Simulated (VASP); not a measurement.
Level of theory: PBEsol GGA, VASP's PBE PAW potentials (set 64) (plane waves; VASP).

VASP ran on this input.

File KPOINTS:
```
Automatic mesh
0
gamma
  12 12 12
```

**POSCAR**
```
HgS
4.1635330
  0.0000000000   0.7071067451   0.7071067451
  0.7071067451   0.0000000000   0.7071067451
  0.7071067451   0.7071067451   0.0000000000
Hg S
1 1
Cart
  0.0000000000   0.0000000000   0.0000000000
  0.3535533725   0.3535533725   0.3535533725
```

**INCAR**
```
SYSTEM = HgS
PREC = Accurate
ENCUT = 520
EDIFF = 1E-7
NELM = 100
ALGO = Normal
LREAL = .FALSE.
LASPH = .TRUE.
ISMEAR = -5
GGA = PS
LMAXMIX = 6
LWAVE = .FALSE.
LCHARG = .TRUE.
LORBIT = 11
NEDOS = 601
ISIF = 2
```

POTCAR, in this order: Hg S (PBE.64 set). Program: vasp_std.

What VASP printed:

File OSZICAR:
```
       N       E                     dE             d eps       ncg     rms          rms(c)
DAV:   1     0.114420300625E+03    0.11442E+03   -0.88375E+03  1888   0.125E+03
DAV:   2    -0.629383333262E+00   -0.11505E+03   -0.10949E+03  2092   0.286E+02
DAV:   3    -0.564959293248E+01   -0.50202E+01   -0.49944E+01  2302   0.619E+01
DAV:   4    -0.568973767552E+01   -0.40145E-01   -0.40136E-01  2022   0.572E+00
DAV:   5    -0.569031552587E+01   -0.57785E-03   -0.57784E-03  2247   0.682E-01    0.104E+01
DAV:   6    -0.529283000490E+01    0.39749E+00   -0.86403E-01  2788   0.149E+01    0.789E+00
DAV:   7    -0.528223034162E+01    0.10600E-01   -0.16173E-01  1922   0.344E+00    0.344E+00
DAV:   8    -0.527873489270E+01    0.34954E-02   -0.20239E-02  2052   0.210E+00    0.242E-01
DAV:   9    -0.527834280642E+01    0.39209E-03   -0.23653E-03  2167   0.836E-01    0.650E-02
DAV:  10    -0.527836360272E+01   -0.20796E-04   -0.19752E-04  2047   0.143E-01    0.641E-02
DAV:  11    -0.527836579074E+01   -0.21880E-05   -0.67002E-06  2237   0.220E-02    0.538E-02
DAV:  12    -0.527837180231E+01   -0.60116E-05   -0.16136E-05  1912   0.558E-02    0.241E-02
DAV:  13    -0.527837130452E+01    0.49779E-06   -0.43382E-06  2137   0.157E-02    0.108E-02
DAV:  14    -0.527837130191E+01    0.26121E-08   -0.22474E-07  1929   0.533E-03
   1 F= -.52783713E+01 E0= -.52783713E+01  d E =0.000000E+00
```

**OUTCAR**
```
------------------------ aborting loop because EDIFF is reached ----------------------------------------
  FORCE on cell =-STRESS in cart. coord.  units (eV):
  Direction    XX          YY          ZZ          XY          YZ          ZX
  --------------------------------------------------------------------------------------
  Total       -0.0085160     -0.0085160     -0.0085160      0.0000000      0.0000000     -0.0000000
  in kB       -0.2673464     -0.2673464     -0.2673464      0.0000000      0.0000000     -0.0000000
  external PRESSURE =      -0.2673464 kB  Pullay stress =       0.0000000 kB
  volume of cell :       51.04
      direct lattice vectors                 reciprocal lattice vectors
     0.000000000  2.944062268  2.944062268    -0.169833364  0.169833364  0.169833364
     2.944062268  0.000000000  2.944062268     0.169833364 -0.169833364  0.169833364
     2.944062268  2.944062268  0.000000000     0.169833364  0.169833364 -0.169833364
  FREE ENERGIE OF THE ION-ELECTRON SYSTEM (eV)
  ---------------------------------------------------
  free  energy   TOTEN  =        -5.2783713019 eV

  energy  without entropy=       -5.2783713019  energy(sigma->0) =       -5.27837130

 total charge

# of ion       s       p       d       tot
------------------------------------------
    1        0.681   0.416   9.395  10.491
    2        1.338   2.290   0.000   3.628
--------------------------------------------------
tot          2.018   2.707   9.395  14.119
```
(Selected blocks of OUTCAR.)

For a metal the tetrahedron method with Blöchl corrections gives inexact stress and forces.

The compound is HgS in the zinc blende structure, metacinnabar; cinnabar is the stable form. It was relaxed first.
